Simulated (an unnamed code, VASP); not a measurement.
# Ta (Ta slab, plane (3, 3, 2)) in two plane-wave programs

Wanted: the spread between two codes on one cell, functional and k mesh. Of the first pair: The structure shown is the start of the unnamed-code relaxation below; VASP solves that cell, so the two are compared at the walk's first step.

Program: the unnamed code. Level of theory: plane waves, with VASP 6.6.1 beside it; PBE. Results are calculated unless marked as measured.

**1. Starting point**

The cell holds 28 atoms: 28 Ta. Its edges and angles: a = 4.671 Å, b = 5.477 Å, c = 30.011 Å, α = 90.0°, β = 90.0°, γ = 90.0°. Vacuum lies along c.

**2. The unnamed code: relaxation, PBE**

The unnamed code runs on its PAW soft_1 files.

The two programs are compared at the cell with which this relaxation starts, whose forces are those of its first step.

The input, input.yaml:

```yaml
crystal:
  lattice:
    - [4.6705251426, 0.0, 0.0]
    - [0.0, 5.4766761838, 0.0]
    - [0.0, 0.0, 30.0109202606]
  atoms:
    - { symbol: Ta, position: [0.5, 0.3636363635, 0.1666060206] }
    - { symbol: Ta, position: [0.0, 0.0909090908, 0.1900677523] }
    - { symbol: Ta, position: [0.5, 0.8181818181, 0.2135294839] }
    - { symbol: Ta, position: [0.0, 0.5454545454, 0.2369912156] }
    - { symbol: Ta, position: [0.5, 0.2727272727, 0.2604529472] }
    - { symbol: Ta, position: [0.0, 0.9999999999, 0.2839146789] }
    - { symbol: Ta, position: [0.5, 0.7272727272, 0.3073764105] }
    - { symbol: Ta, position: [0.0, 0.4545454545, 0.3308381422] }
    - { symbol: Ta, position: [0.5, 0.1818181818, 0.3542998738] }
    - { symbol: Ta, position: [0.0, 0.909090909, 0.3777616055] }
    - { symbol: Ta, position: [0.5, 0.6363636363, 0.4012233372] }
    - { symbol: Ta, position: [0.0, 0.3636363636, 0.4246850688] }
    - { symbol: Ta, position: [0.5, 0.0909090909, 0.4481468005] }
    - { symbol: Ta, position: [0.0, 0.8181818181, 0.4716085321] }
    - { symbol: Ta, position: [0.5, 0.5454545454, 0.4950702638] }
    - { symbol: Ta, position: [0.0, 0.2727272727, 0.5185319954] }
    - { symbol: Ta, position: [0.5, 1.0, 0.5419937271] }
    - { symbol: Ta, position: [0.0, 0.7272727272, 0.5654554587] }
    - { symbol: Ta, position: [0.5, 0.4545454545, 0.5889171904] }
    - { symbol: Ta, position: [0.0, 0.1818181818, 0.612378922] }
    - { symbol: Ta, position: [0.5, 0.9090909091, 0.6358406537] }
    - { symbol: Ta, position: [0.0, 0.6363636363, 0.6593023853] }
    - { symbol: Ta, position: [0.5, 0.3636363636, 0.682764117] }
    - { symbol: Ta, position: [0.0, 0.0909090909, 0.7062258486] }
    - { symbol: Ta, position: [0.5, 0.8181818182, 0.7296875803] }
    - { symbol: Ta, position: [0.0, 0.5454545454, 0.7531493119] }
    - { symbol: Ta, position: [0.5, 0.2727272727, 0.7766110436] }
    - { symbol: Ta, position: [0.0, 0.0, 0.8000727752] }
kpoints:
  mp_grid: { grid: [5, 5, 1] }
hamiltonian:
  xc: pbe
  pseudopotentials: { kind: paw, paw: { folder: soft_1 } }
scf:
  occupations: { method: fermi_dirac, width: 0.1 }
relax:
  f_tol: 0.03
  max_steps: 80
  constraints: [{ sites: [0, 1, 2, 3, 4] }]
```

The run is started by

```bash
> dft run input.yaml --threads 4 --pin off --max-ram 15360MiB --backend cpu --events-out ev --progress --plain --runs-dir out
```

Numbers of over 12 decimals in the logs are rounded to 6 here.

The log of the run:

```text
Warning: crystal.symmetry: narrowed to the stabiliser of the relax constraints — unitary ops 4 → 2; lowered at sites 0, 1, 2, 3, 4, 23, 24, 25, 26, 27 (the operations that carried what is held of a site onto what its image site leaves free; the constrained walk keeps no symmetry that its constraints do not admit)
Engine: dft, aarch64-unknown-linux-gnu
Pseudopotentials: kind: paw
Pseudopotential: Ta, paw, valence charge 13, recommended cutoff 420 eV (normal), soft_1/Ta.paw
Functional definition: PBE
  parameter kappa = 0.804
  parameter beta = 0.066725
  exchange = pbe_x(kappa = kappa, mu = beta*pi^2/3)
  correlation = pbe_c(beta = beta)
Crystal: 28 atoms, lattice volume = 767.648 Å³
Basis set: ecut = 420 eV, 14945 PW (Γ), exchange–correlation on 64×80×432 points (8 copies of the dense FFT grid, shifted against one another)
Bands: 219, of which v1, the nominal top of the filled ones, is band 182 counted from 1 (181 counted from 0)
Symmetry: 2 space group operations
k-points: 9 of 25 (time reversal used)
Non-local potential: Ta, projectors of the file, l = 0: 3, l = 1: 2, l = 2: 2, l = 3: 1
PAW form: soft (Blöchl's): semilocal exchange-correlation on the pseudo side does not see the compensation charge
PAW one-centre angular grid: Ta, 590 points (default); XC on 64 Gauss nodes
Initial density: superposition of atomic densities (neutral atoms: chi_scale 0, normalization atom)
Initial wavefunctions: pseudopotential atomic-orbital guess
Functional: x = pbe(κ = 0.804, μ = 0.219515), c = pbe(β = 0.066725)
SCF iter   1: F=—  HF=-278138.552312 eV  |F-HF|=—  |Δ(HF+E_count)|=         —  Δρ=5.23e-2  dr2=7.26e2  ethr=3.10e-3  ⟨swp⟩=10.7  Hψ=9945  notcnv=0  defer=4
preconditioner: auto → LDOS  [metal: Δε(μ)=0.005 eV  Ē_g=4.321 eV  σ=0.100 eV  W_gap=0.01  n_scr=176 (ndim 8)  ℏωp=15.9 eV  f_vac=0.279  D(μ)=25.91/eV (n_scr^D=188)  β→1.0]
SCF iter   2: F=—  HF=-278134.047142 eV  |F-HF|=—  |Δ(HF+E_count)|=    4.51e0  Δρ=5.22e-2  dr2=7.09e2  ethr=3.10e-3  ⟨swp⟩=14.2  Hψ=13413  notcnv=0  defer=37
SCF iter   3: F=—  HF=-278121.832762 eV  |F-HF|=—  |Δ(HF+E_count)|=    1.22e1  Δρ=1.06e-2  dr2=2.77e0  ethr=3.10e-3  ⟨swp⟩=11.3  Hψ=7430  notcnv=0  defer=9
SCF iter   4: F=—  HF=-278121.655446 eV  |F-HF|=—  |Δ(HF+E_count)|=   1.77e-1  Δρ=3.81e-3  dr2=2.03e-1  ethr=7.61e-4  ⟨swp⟩=5.3  Hψ=3827  notcnv=0  defer=21
SCF iter   5: F=—  HF=-278121.653571 eV  |F-HF|=—  |Δ(HF+E_count)|=   1.87e-3  Δρ=1.29e-3  dr2=2.22e-2  ethr=5.57e-5  ⟨swp⟩=2.0  Hψ=2706  notcnv=0  defer=17
SCF iter   6: F=—  HF=-278121.655081 eV  |F-HF|=—  |Δ(HF+E_count)|=   1.51e-3  Δρ=3.67e-4  dr2=2.69e-3  ethr=6.11e-6  ⟨swp⟩=2.2  Hψ=3357  notcnv=0  defer=19
SCF iter   7: F=—  HF=-278121.655297 eV  |F-HF|=—  |Δ(HF+E_count)|=   2.16e-4  Δρ=1.07e-4  dr2=5.49e-4  ethr=7.39e-7  ⟨swp⟩=2.8  Hψ=4072  notcnv=0  defer=19
SCF iter   8: F=—  HF=-278121.655295 eV  |F-HF|=—  |Δ(HF+E_count)|=   1.71e-6  Δρ=4.18e-5  dr2=1.62e-4  ethr=1.51e-7  ⟨swp⟩=2.0  Hψ=2357  notcnv=0  defer=19
SCF iter   9: F=—  HF=-278121.655289 eV  |F-HF|=—  |Δ(HF+E_count)|=   5.52e-6  Δρ=1.72e-5  dr2=3.40e-5  ethr=4.44e-8  ⟨swp⟩=1.8  Hψ=2208  notcnv=0  defer=19
SCF iter  10: F=-278121.655288 eV  HF=-278121.655288 eV  |F-HF|=5.24e-7  |Δ(HF+E_count)|=   1.37e-6  Δρ=6.40e-6  dr2=9.03e-7  ethr=6.18e-9  ⟨swp⟩=4.6  Hψ=6028  notcnv=0
SCF 1 converged in 10 iterations: F = -278121.655288 eV  dr2 = 9.03e-7
  greatest PAW one-centre occupation: 0.999 electrons in one spin orbital (limit 2), on the Ta atom at site 7 (counted from 0), in its partial waves of l = 0
relax step   1: F+E_penalty+E_count = -278121.65528754 eV  Δ(F+E_penalty+E_count) = +0.000e0 eV  max|allowed force component| = 1.858e0 eV/Å  Δτ_max = 0.0000 Å  (10 SCF iters, dr2 threshold 2.25e-5 eV, accepted)
[...]
relax step   3: F+E_penalty+E_count = -278122.06397428 eV  Δ(F+E_penalty+E_count) = -4.506e-2 eV  max|allowed force component| = 3.429e-1 eV/Å  Δτ_max = 0.1501 Å  (6 SCF iters, dr2 threshold 3.28e-5 eV, accepted)
[...]
relax step   4: F+E_penalty+E_count = -278122.07941729 eV  Δ(F+E_penalty+E_count) = -1.544e-2 eV  max|allowed force component| = 1.231e-1 eV/Å  Δτ_max = 0.0767 Å  (6 SCF iters, dr2 threshold 1.79e-5 eV, accepted)
[...]
relax step   5: F+E_penalty+E_count = -278122.08809980 eV  Δ(F+E_penalty+E_count) = -8.683e-3 eV  max|allowed force component| = 2.302e-2 eV/Å  Δτ_max = 0.0468 Å  (6 SCF iters, dr2 threshold 1.95e-6 eV, accepted)
[...]
relax step   6: F+E_penalty+E_count = -278122.08810084 eV  Δ(F+E_penalty+E_count) = -1.038e-6 eV  max|allowed force component| = 2.301e-2 eV/Å  Δτ_max = 0.0000 Å  (4 SCF iters, accepted)
SCF converged after 4 iterations
Free energy (F): -278122.088101 eV
Harris-Foulkes:  -278122.088101 eV  (|F-HF|=5.24e-10)
Internal energy: -278120.807172 eV  (E = F + TS)
E sigma→0 (E₀):  -278121.447637 eV
Entropy (-TS):   -1.280928 eV (-45.747 meV/atom)
Fermi energy:    10.983513 eV
--- Per-component energies (eV) ---
  E_band       = -5706.202799
  E_kinetic    = 10996.670679
  E_local      = -284028.955764  (includes V_loc(G=0)·N_el)
  E_nonlocal   = -307.923684
  E_hartree    = 138520.127778
  E_xc         = -8980.763417
  E_vxc        = -6522.754053  (∫ρ·V_xc dr)
  E_paw        = -232528.212094  (= ΣΔE_a)
  E_vpaw       = -2883.500159  (= ΣTr[D̂ρ^β])
  E_aug_tail   = 0.002626  (compensation charges beyond the density's cutoff)
  E_ewald      = 98208.246704
  E_smearing   = -1.280928  (= −TS)
  E_closure    = -0.000000  (closes the sum)
  Σ components = -278122.088101   (vs F -278122.088101, Δ=0.00e0)
--- Forces (eV/Å), atoms counted from 1 ---
  atom   1  Ta     0.00000000    -0.26237880     1.84716705
  atom   2  Ta     0.00000000    -0.07314218     0.35266807
  atom   3  Ta    -0.00000000     0.56635220    -0.36541153
  atom   4  Ta    -0.00000000    -0.45438308    -1.06120230
  atom   5  Ta    -0.00000000     0.22174845    -0.77781250
  atom   6  Ta     0.00000000     0.00119295     0.00447532
  atom   7  Ta     0.00000000    -0.00060469     0.00225993
  atom   8  Ta     0.00000000     0.00178554     0.00051167
  atom   9  Ta     0.00000000     0.00014277    -0.00080806
  atom  10  Ta    -0.00000000     0.00174253    -0.00098666
  atom  11  Ta     0.00000000    -0.00037187    -0.00157352
  atom  12  Ta    -0.00000000    -0.00047138    -0.00291608
  atom  13  Ta     0.00000000     0.00197314     0.00099658
  atom  14  Ta    -0.00000000    -0.00043215     0.00169488
  atom  15  Ta     0.00000000    -0.00353684     0.00561648
  atom  16  Ta     0.00000000    -0.00041531     0.00218738
  atom  17  Ta     0.00000000    -0.00710099     0.00153222
  atom  18  Ta     0.00000000    -0.00039625     0.00575379
  atom  19  Ta    -0.00000000    -0.00969047    -0.00353437
  atom  20  Ta    -0.00000000    -0.00688923    -0.00252096
  atom  21  Ta    -0.00000000    -0.00619204    -0.00091073
  atom  22  Ta    -0.00000000     0.01368816     0.00177025
  atom  23  Ta    -0.00000000    -0.00454605    -0.00462297
  atom  24  Ta    -0.00000000    -0.00614205     0.02301409
  atom  25  Ta     0.00000000    -0.00256205    -0.01007335
  atom  26  Ta    -0.00000000     0.00212179    -0.00480775
  atom  27  Ta     0.00000000     0.00915089    -0.01187772
  atom  28  Ta    -0.00000000     0.01934318    -0.00056760
  max |Σ_I F_I| component: 2.16e-5 eV/Å
--- Relaxed structure (6 steps of the walk, 6 accepted, 0 SCFs on fresh bases) ---
  F+E_penalty+E_count = -278122.08810084 eV   max|allowed force component| = 2.301e-2 eV/Å
  atoms:
    - { symbol: Ta, position: [0.500000, 0.363636, 0.166606] }
    - { symbol: Ta, position: [0.0, 0.090909, 0.190068] }
    - { symbol: Ta, position: [0.500000, 0.818182, 0.213529] }
    - { symbol: Ta, position: [0.0, 0.545455, 0.236991] }
    - { symbol: Ta, position: [0.500000, 0.272727, 0.260453] }
    - { symbol: Ta, position: [-6.69550147702399e-19, 1.003458, 0.282976] }
    - { symbol: Ta, position: [0.500000, 0.725837, 0.306890] }
    - { symbol: Ta, position: [1.8633492253608994e-19, 0.453570, 0.331099] }
    - { symbol: Ta, position: [0.500000, 0.180881, 0.354772] }
    - { symbol: Ta, position: [3.672561259130344e-19, 0.908718, 0.378276] }
    - { symbol: Ta, position: [0.500000, 0.637365, 0.402009] }
    - { symbol: Ta, position: [7.993549144738913e-19, 0.364464, 0.425806] }
    - { symbol: Ta, position: [0.500000, 0.092522, 0.449916] }
    - { symbol: Ta, position: [1.2655983248018758e-18, 0.819077, 0.473383] }
    - { symbol: Ta, position: [0.500000, 0.547681, 0.497158] }
    - { symbol: Ta, position: [1.4960849770991496e-18, 0.274234, 0.520629] }
    - { symbol: Ta, position: [0.500000, 1.001442, 0.544607] }
    - { symbol: Ta, position: [2.184600931570112e-18, 0.728622, 0.568518] }
    - { symbol: Ta, position: [0.500000, 0.456036, 0.592041] }
    - { symbol: Ta, position: [2.510783445416084e-18, 0.183844, 0.615898] }
    - { symbol: Ta, position: [0.500000, 0.908806, 0.640005] }
    - { symbol: Ta, position: [2.688140872202202e-18, 0.636806, 0.663071] }
    - { symbol: Ta, position: [0.500000, 0.366385, 0.686818] }
    - { symbol: Ta, position: [1.6109309334232865e-18, 0.089382, 0.708484] }
    - { symbol: Ta, position: [0.500000, 0.824741, 0.738170] }
    - { symbol: Ta, position: [2.3369854789038592e-18, 0.531114, 0.756425] }
    - { symbol: Ta, position: [0.500000, 0.288058, 0.778661] }
    - { symbol: Ta, position: [-3.703963943768635e-18, 0.00397345, 0.794881] }
```

Run time: 4.3 min. Hardware: 4 threads of Arm Neoverse V2, shared host; peak memory 3.4 GiB.

(Continued in part 2 of 3.)

[Lines on the potential files, build, host, timing and source positions are cut from VASP's logs without a mark.]

[Logs are printed without paths, hosts, clocks, repeated set-up lines and the standing remarks that a program may print on its own settings, such as how far it seeks lower states.]

[Hosts, paths, dates, database ids (printed as entryN), source tags and the programs' standing remarks are cut or masked in the printed files.]

[VASP runs that did not converge can be left out without a line of their own.]
